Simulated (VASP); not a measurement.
# Be3Al (Pm-3m) in VASP: single point with PBE

Aim: the single point of Be3Al with PBE.

All numbers are computed with VASP 6.6.1; they aren't measurements. Logs are shortened: lines on timing, memory, paths and dates and some standing lists are left out, and cuts for length are marked.

**1. The structure**

Symmetry: Pm-3m, No. 221, cubic system. The conventional cell has a = 3.388 Å, b = 3.388 Å, c = 3.388 Å, α = 90.00°, β = 90.00°, γ = 90.00°. Al (site symmetry m-3m) is surrounded by 12 Be at 2.40 Å. Be (site symmetry 4/mmm) has 4 Al at 2.40 Å and 8 Be at 2.40 Å as nearest neighbours.

The cell was built by a generator and needn't be a form met in nature.

**2. Single point, PBE**

The input, INCAR:

```
SYSTEM = Be3Al
  ALGO = Normal
  EDIFF = 1E-6
  ENCUT = 520
  GGA = PE
  ISIF = 2
  ISMEAR = 0
  LASPH = .TRUE.
  LCHARG = .FALSE.
  LREAL = .FALSE.
  LWAVE = .FALSE.
  NBANDS = 12
  NELM = 80
  PREC = Accurate
  SIGMA = 0.1
```

The input, KPOINTS:

```
k-points
0
G
  6 6 6
  0 0 0
```

The input, POSCAR:

```
Be3Al
1.0
    3.3877297000      0.0000000000      0.0000000000
    0.0000000000      3.3877297000      0.0000000000
    0.0000000000      0.0000000000      3.3877297000
Al Be
1 3
Direct
    0.0000000000      0.0000000000      0.0000000000
    0.0000000000      0.5000000000      0.5000000000
    0.5000000000      0.0000000000      0.5000000000
    0.5000000000      0.5000000000      0.0000000000
```

Potentials or basis: VASP PAW PBE potentials, release 64 (Al, Be).

Run with:

```console
cat potpaw_PBE.64/Al/POTCAR potpaw_PBE.64/Be/POTCAR > POTCAR
mpirun -np 1 vasp_std > vasp.out
```

OUTCAR:

```text
SYSTEM = Be3Al
   EDIFF = 1E-6
   ENCUT = 520
   GGA = PE
   ISIF = 2
   ISMEAR = 0
   LASPH = .TRUE.
   LREAL = .FALSE.
   NELM = 80
   PREC = Accurate

 ion  position               nearest neighbor table
   1  0.000  0.000  0.000-   2 2.40   3 2.40   4 2.40   2 2.40   3 2.40   2 2.40   4 2.40   2 2.40
                             3 2.40   4 2.40   3 2.40   4 2.40
   2  0.000  0.500  0.500-   1 2.40   1 2.40   1 2.40   1 2.40
   3  0.500  0.000  0.500-   1 2.40   1 2.40   1 2.40   1 2.40
   4  0.500  0.500  0.000-   1 2.40   1 2.40   1 2.40   1 2.40

  LATTYP: Found a simple cubic cell.
 ALAT       =     3.3877297000

  Lattice vectors:

 A1 = (   3.3877297000,   0.0000000000,   0.0000000000)
 A2 = (   0.0000000000,   3.3877297000,   0.0000000000)
 A3 = (   0.0000000000,   0.0000000000,   3.3877297000)

Analysis of symmetry for initial positions (statically):
=====================================================================
 Subroutine PRICEL returns:
 Original cell was already a primitive cell.

 Routine SETGRP: Setting up the symmetry group for a
 simple cubic supercell.

 Subroutine GETGRP returns: Found 48 space group operations
 (whereof 48 operations were pure point group operations)
 out of a pool of 48 trial point group operations.

The static configuration has the point symmetry O_h .

Analysis of symmetry for dynamics (positions and initial velocities):
=====================================================================
 Subroutine PRICEL returns:
 Original cell was already a primitive cell.

 Routine SETGRP: Setting up the symmetry group for a
 simple cubic supercell.

 Subroutine GETGRP returns: Found 48 space group operations
 (whereof 48 operations were pure point group operations)
 out of a pool of 48 trial point group operations.

The dynamic configuration has the point symmetry O_h .

 Subroutine INISYM returns: Found 48 space group operations
 (whereof 48 operations are pure point group operations),
 and found     1 'primitive' translations

----------------------------------------------------------------------------------------

                                     Primitive cell

  volume of cell :      38.8800

  direct lattice vectors                    reciprocal lattice vectors
     3.387729700  0.000000000  0.000000000     0.295182936  0.000000000  0.000000000
     0.000000000  3.387729700  0.000000000     0.000000000  0.295182936  0.000000000
     0.000000000  0.000000000  3.387729700     0.000000000  0.000000000  0.295182936

[... 96 lines left out ...]
   EFERMI =   0.00;   METHOD = LEGACY
   ISMEAR =     0;   SIGMA  =   0.10  broadening in eV -4-tet -1-fermi 0-gaus
   EFERMI_NEDOS =   21; number of points for ismear=-14 and -15
   IALGO  =     38    algorithm
   IMIX   =      4    mixing-type and parameters
     AMIX     =   0.40;   BMIX     =  1.00
     AMIX_MAG =   1.60;   BMIX_MAG =  1.00
  volume/ion in A,a.u.               =       9.72        65.59
  Fermi-wavevector in a.u.,A,eV,Ry     =   1.005187  1.899528 13.747342  1.010401
  Thomas-Fermi vector in A             =   2.137851
   LORBIT       =      0    0 simple, 1 ext, 2 COOP (PROOUT), +10 PAW based schemes
   GGA     = PE    functional components
   LHFCALC =     F    Hartree Fock is set to
   AEXX    =    0.0000 exact exchange contribution
   IVDW    =     0    specifies the selected vdW correction
   LEPSILON=     F    determine dielectric tensor
   LRPA    =     F    only Hartree local field effects (RPA)
 non-spin polarized calculation
 Gauss-broadening in eV      SIGMA  =   0.10
  energy-cutoff  :      520.00
  volume of cell :       38.88
 maximum number of plane-waves:      1068
 NGX is ok and might be reduce to    28
   NGX = 13   NGY = 13   NGZ = 13

 number of electron       9.0000000 magnetization

 Free energy of the ion-electron system (eV)
  ---------------------------------------------------
  ext. energy  EPLUGINS =         0.00000000
  ---------------------------------------------------
  free energy    TOTEN  =       -13.77249033 eV

  energy without entropy =      -13.76052164  energy(sigma->0) =      -13.76650598

 E-fermi :   7.8600     XC(G=0): -10.5789

 val. band max:        7.8367253397   @ k =   0.5000   0.1667   0.1667
 cond. band min:       7.9037003681   @ k =   0.3333   0.1667   0.0000
 fundamental gap:      0.0669750285
 Fermi energy:         7.8600218206

 k-point     1 :       0.0000    0.0000    0.0000
  band No.  band energies     occupation
      1      -3.8101      2.00000
      2       5.3808      2.00000
      3       5.3808      2.00000
      4       5.3808      2.00000
      5       9.3947      0.00000
      6       9.3947      0.00000
      7      10.6327      0.00000
      8      15.4374      0.00000
      9      15.4374      0.00000
     10      15.4374      0.00000
     11      17.3482      0.00000
     12      17.3482      0.00000
[... 271 lines left out ...]
 k-point    20 :       0.5000    0.5000    0.5000
  band No.  band energies     occupation
      1       2.8600      2.00000
      2       2.8600      2.00000
      3       2.8600      2.00000
      4       3.5706      2.00000
      5       5.7134      2.00000
      6       6.5689      2.00000
      7       6.5689      2.00000
      8       6.5689      2.00000
      9      21.3833      0.00000
     10      21.3833      0.00000
     11      21.3833      0.00000
     12      22.0449      0.00000

------------------------ aborting loop because EDIFF is reached ----------------------------------------

  FORCE on cell =-STRESS in cart. coord.  units (eV):
  Direction    XX          YY          ZZ          XY          YZ          ZX
  --------------------------------------------------------------------------------------
  -------------------------------------------------------------------------------------
  Total        2.3673452      2.3673452      2.3673452      0.0000000     -0.0000000      0.0000000
  in kB       97.5541861     97.5541861     97.5541861      0.0000000     -0.0000000      0.0000000
  external PRESSURE =      97.5541861 kB  Pullay stress =       0.0000000 kB

 VOLUME and BASIS-vectors are now :
 -----------------------------------------------------------------------------
  energy-cutoff  :      520.00
  volume of cell :       38.88
      direct lattice vectors                 reciprocal lattice vectors
     3.387729700  0.000000000  0.000000000     0.295182936  0.000000000  0.000000000
     0.000000000  3.387729700  0.000000000     0.000000000  0.295182936  0.000000000
     0.000000000  0.000000000  3.387729700     0.000000000  0.000000000  0.295182936

 POSITION                                       TOTAL-FORCE (eV/Angst)
 -----------------------------------------------------------------------------------
      0.00000      0.00000      0.00000         0.000000      0.000000      0.000000
      0.00000      1.69386      1.69386         0.000000      0.000000      0.000000
      1.69386      0.00000      1.69386         0.000000      0.000000      0.000000
      1.69386      1.69386      0.00000         0.000000      0.000000      0.000000
 -----------------------------------------------------------------------------------
    total drift:                               -0.000000     -0.000000     -0.000000

  FREE ENERGIE OF THE ION-ELECTRON SYSTEM (eV)
  ---------------------------------------------------
  free  energy   TOTEN  =       -13.7724903272 eV

  energy  without entropy=      -13.7605216413  energy(sigma->0) =      -13.76650598
```

It took 8.9 s on 1 thread of Intel Xeon Platinum 8259CL at 2.50GHz (Skylake/Cascade Lake), shared host; peak memory 0.15 GiB.

What came out:

- Free energy: -13.7725 eV
- Pressure: 9.8 GPa
- Band gap on the k mesh: none (metal or under the smearing width)

Levels at points of the mesh, in eV from the Fermi level:
```tsv
k point	band 1	band 2	band 3	band 4	band 5	band 6	band 7	band 8	band 9
(0.00, 0.00, 0.00)	-11.67	-2.48	-2.48	-2.48	1.53	1.53	2.77	7.58	7.58
(0.50, 0.00, 0.00)	-9.40	-8.44	0.27	0.27	0.84	0.84	1.32	3.09	7.27
(0.50, 0.50, 0.00)	-7.01	-6.10	-6.10	-5.75	2.84	2.84	4.00	4.97	6.59
(0.50, 0.50, 0.50)	-5.00	-5.00	-5.00	-4.29	-2.15	-1.29	-1.29	-1.29	13.52
```
